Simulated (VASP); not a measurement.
## VASP 6.6.1 run: LaP

INCAR

```
IBRION = -1
LWAVE = .FALSE.
NSW = 0
SIGMA = 0.02
LREAL = .FALSE.
PREC = Accurate
LCHARG = .FALSE.
ISMEAR = -1
ADDGRID = .TRUE.
GGA = PE
ISIF = 2
EDIFF = 1E-7
NBANDS = 15
ENCUT = 520
NELM = 88
LASPH = .TRUE.
```

KPOINTS

```
KPOINTS created by Atomic Simulation Environment
0
Gamma
6 6 6
0 0 0
```

POSCAR

```
La P
 1.0000000000000000
     0.0000000000000000    3.3164089844000002    3.4013090544000000
     3.3164089844000002    0.0000000000000000    3.4013090544000000
     3.3164089844000002    3.3164089844000002    0.0000000000000000
 La  P
   1   1
Cartesian
  0.0000000000000000  0.0000000000000000  0.0000000000000000
  1.6582044921999999  1.6582044921999999  1.7006545271999998
```

The recommended PBE PAW datasets give the neutral cell 16 valence electrons.

Command

```
mpirun -np 1 vasp_std
```

OSZICAR

```
N       E                     dE             d eps       ncg     rms          rms(c)
DAV:   1     0.138777358233E+03    0.13878E+03   -0.55628E+03   900   0.123E+03
DAV:   2     0.461724126452E+01   -0.13416E+03   -0.12257E+03  1202   0.189E+02
DAV:   3    -0.126845158585E+02   -0.17302E+02   -0.16501E+02  1255   0.106E+02
DAV:   4    -0.134041185638E+02   -0.71960E+00   -0.71585E+00  1723   0.176E+01
DAV:   5    -0.134342324310E+02   -0.30114E-01   -0.30096E-01  1221   0.338E+00    0.462E+00
DAV:   6    -0.125476836985E+02    0.88655E+00   -0.32358E+00  1560   0.732E+00    0.316E+00
DAV:   7    -0.125038874446E+02    0.43796E-01   -0.30744E-01  1616   0.297E+00    0.155E+00
DAV:   8    -0.125156937711E+02   -0.11806E-01   -0.84083E-02  1593   0.275E+00    0.393E-01
DAV:   9    -0.125170330979E+02   -0.13393E-02   -0.15224E-02  1761   0.105E+00    0.229E-01
DAV:  10    -0.125179620950E+02   -0.92900E-03   -0.19940E-03  1568   0.477E-01    0.109E-01
DAV:  11    -0.125180650382E+02   -0.10294E-03   -0.15515E-03  1674   0.352E-01    0.349E-02
DAV:  12    -0.125180792132E+02   -0.14175E-04   -0.25344E-04  1724   0.130E-01    0.953E-03
DAV:  13    -0.125180880734E+02   -0.88602E-05   -0.19181E-05  1098   0.275E-02    0.358E-03
DAV:  14    -0.125180886042E+02   -0.53082E-06   -0.27949E-06  1552   0.107E-02    0.106E-03
DAV:  15    -0.125180887917E+02   -0.18745E-06   -0.98283E-07  1517   0.606E-03    0.862E-04
DAV:  16    -0.125180887445E+02    0.47211E-07   -0.41848E-07  1525   0.402E-03
   1 F= -.12518089E+02 E0= -.12518089E+02  d E =-.208582E-12
```

From OUTCAR

```
k-points           NKPTS =     30   k-points in BZ     NKDIM =     30   number of bands    NBANDS=     15

   NELECT =      16.0000    total number of electrons

   dimension x,y,z NGX =    36 NGY =   36 NGZ =   36
   dimension x,y,z NGXF=    72 NGYF=   72 NGZF=   72

  energy-cutoff  :      520.00
  volume of cell :       74.82
      direct lattice vectors                 reciprocal lattice vectors
     0.000000000  3.316408984  3.401309054    -0.150765482  0.150765482  0.147002225
     3.316408984  0.000000000  3.401309054     0.150765482 -0.150765482  0.147002225
     3.316408984  3.316408984  0.000000000     0.150765482  0.150765482 -0.147002225

 k-points in reciprocal lattice and weights: KPOINTS created by Atomic Simulation Env
   0.00000000  0.00000000  0.00000000       0.005
   0.16666667  0.00000000  0.00000000       0.037
   0.33333333  0.00000000  0.00000000       0.037
   0.50000000 -0.00000000  0.00000000       0.019
   0.16666667  0.16666667  0.00000000       0.009
   0.33333333  0.16666667  0.00000000       0.037
   0.50000000  0.16666667  0.00000000       0.037
  -0.33333333  0.16666667  0.00000000       0.037
   ...

 E-fermi :   4.0855

 k-point     1 :       0.0000    0.0000    0.0000
  band No.  band energies     occupation
      1     -28.3917      2.00000
      2     -12.0466      2.00000
      3     -12.0466      2.00000
      4     -12.0438      2.00000
      5      -4.7754      2.00000
      6       2.3650      2.00000
      7       2.3984      2.00000
      8       2.3984      2.00000
      9       5.2915      0.00000
     10       6.3061      0.00000
     11       6.3250      0.00000
     12       6.3250      0.00000
     13       6.4823      0.00000
     14       6.4870      0.00000
     15       6.4870      0.00000

 k-point     2 :       0.1667    0.0000    0.0000
  band No.  band energies     occupation
      1     -28.3885      2.00000
      2     -12.1163      2.00000
      3     -12.0540      2.00000
      4     -12.0537      2.00000
      5      -4.6344      2.00000
      6       2.2358      2.00000
      7       2.4802      2.00000
      8       2.5088      2.00000
      9       5.6842      0.00000
     10       6.1626      0.00000
     11       6.2309      0.00000
     12       6.2993      0.00000
     13       6.4192      0.00000
     14       6.4318      0.00000
     15       6.4869      0.00000

 k-point     3 :       0.3333    0.0000    0.0000
  band No.  band energies     occupation
      1     -28.3822      2.00000
      2     -12.2509      2.00000
      3     -12.0717      2.00000
      4     -12.0687      2.00000
      5      -4.3754      2.00000
      6       2.2727      2.00000
      7       2.6574      2.00000
      8       2.7096      2.00000
      9       5.9662      0.00000
     10       6.1172      0.00000
     11       6.1534      0.00000
     12       6.2576      0.00000
     13       6.4272      0.00000
     14       6.4294      0.00000
     15       6.4898      0.00000

 ...

  Total       -0.5999264     -0.5999264     -0.6975974      0.0000000      0.0000000      0.0000000
  in kB      -12.8468389    -12.8468389    -14.9383696      0.0000000      0.0000000      0.0000000
  external PRESSURE =     -13.5440158 kB  Pullay stress =       0.0000000 kB

 POSITION                                       TOTAL-FORCE (eV/Angst)
 -----------------------------------------------------------------------------------
      0.00000      0.00000      0.00000        -0.000000     -0.000000     -0.000000
      1.65820      1.65820      1.70065         0.000000      0.000000      0.000000
 -----------------------------------------------------------------------------------
    total drift:                                0.000000      0.000000      0.000000

  FREE ENERGIE OF THE ION-ELECTRON SYSTEM (eV)
  ---------------------------------------------------
  free  energy   TOTEN  =       -12.5180887445 eV

  energy  without entropy=      -12.5180887445  energy(sigma->0) =      -12.51808874
```

It converged. Results: gap between bands v and c on the k mesh 1.50 eV; least direct gap on the k mesh 1.50 eV; pressure -1.4 GPa. Band v is the last that the valence electrons fill when counted band by band, and c is the next.

On sound settings PBE gives a gap of 1.50 eV on its mesh and a pressure of -1.4 GPa for the intended cell.

The run took about 64 s on one core of a shared host (Intel Xeon Platinum 8488C) and held 0.37 GiB at most.
